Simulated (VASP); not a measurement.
Calculation: PBE GGA, VASP's PBE PAW potentials (set 64) (plane waves; VASP 6.6.1).

A VASP calculation is set up with these files.

**INCAR**
```
ALGO = Normal
EDIFF = 1E-6
ENCUT = 400
GGA = PE
ISIF = 2
ISMEAR = -1
LASPH = .TRUE.
LCHARG = .FALSE.
LREAL = .FALSE.
LWAVE = .FALSE.
NELM = 100
PREC = Accurate
SIGMA = 0.02
SYSTEM = LiH
```

POSCAR:
```
LiH
1
    0.0000000000     2.0086200000     2.0086200000
    2.0086200000     0.0000000000     2.0086200000
    2.0086200000     2.0086200000     0.0000000000
Li H
1 1
Direct
  0.0227150000   0.0015190000  -0.0154120000
  0.4772850000   0.4984810000   0.5154120000
```

**KPOINTS**
```
Automatic mesh
0
Gamma
7 7 7
0 0 0
```

POTCAR, in this order: Li_sv H (PBE.64 set). Program: vasp_std.

What VASP printed:

OSZICAR:
```
       N       E                     dE             d eps       ncg     rms          rms(c)
DAV:   1    -0.224989695438E+01   -0.22499E+01   -0.11978E+03  2166   0.506E+02
DAV:   2    -0.633852869430E+01   -0.40886E+01   -0.40390E+01  2946   0.594E+01
DAV:   3    -0.639953515166E+01   -0.61006E-01   -0.61006E-01  2406   0.694E+00
DAV:   4    -0.640046382386E+01   -0.92867E-03   -0.92867E-03  2814   0.652E-01
DAV:   5    -0.640046923037E+01   -0.54065E-05   -0.54065E-05  2472   0.399E-02    0.295E+00
DAV:   6    -0.620849013540E+01    0.19198E+00   -0.16086E-01  2220   0.181E+00    0.148E+00
DAV:   7    -0.614853161847E+01    0.59959E-01   -0.20927E-01  2946   0.234E+00    0.223E-01
DAV:   8    -0.615043445618E+01   -0.19028E-02   -0.43096E-03  2424   0.572E-01    0.359E-02
DAV:   9    -0.615044806555E+01   -0.13609E-04   -0.15670E-04  3090   0.787E-02    0.806E-03
DAV:  10    -0.615044768527E+01    0.38029E-06   -0.36402E-06  2352   0.177E-02
   1 F= -.61504477E+01 E0= -.61504477E+01  d E =-.385857E-11
```

**OUTCAR**
```
------------------------ aborting loop because EDIFF is reached ----------------------------------------
  FORCE on cell =-STRESS in cart. coord.  units (eV):
  Direction    XX          YY          ZZ          XY          YZ          ZX
  --------------------------------------------------------------------------------------
  Total       -0.3786110     -0.4002762     -0.3179447      0.0023085     -0.0039032      0.0077551
  in kB      -37.4266081    -39.5682682    -31.4295982      0.2282029     -0.3858453      0.7666088
  external PRESSURE =     -36.1414915 kB  Pullay stress =       0.0000000 kB
  volume of cell :       16.21
      direct lattice vectors                 reciprocal lattice vectors
     0.000000000  2.008620000  2.008620000    -0.248927124  0.248927124  0.248927124
     2.008620000  0.000000000  2.008620000     0.248927124 -0.248927124  0.248927124
     2.008620000  2.008620000  0.000000000     0.248927124  0.248927124 -0.248927124
  FREE ENERGIE OF THE ION-ELECTRON SYSTEM (eV)
  ---------------------------------------------------
  free  energy   TOTEN  =        -6.1504476853 eV

  energy  without entropy=       -6.1504476853  energy(sigma->0) =       -6.15044769
```
(Selected blocks of OUTCAR.)

At this cut-off the stress carries a Pulay error, which pulls relaxed volumes low.

The structure comes from a computed database's LiH entry; how it stands against other phases isn't given here. The cell was not relaxed at this level, atoms are displaced from their ideal sites.
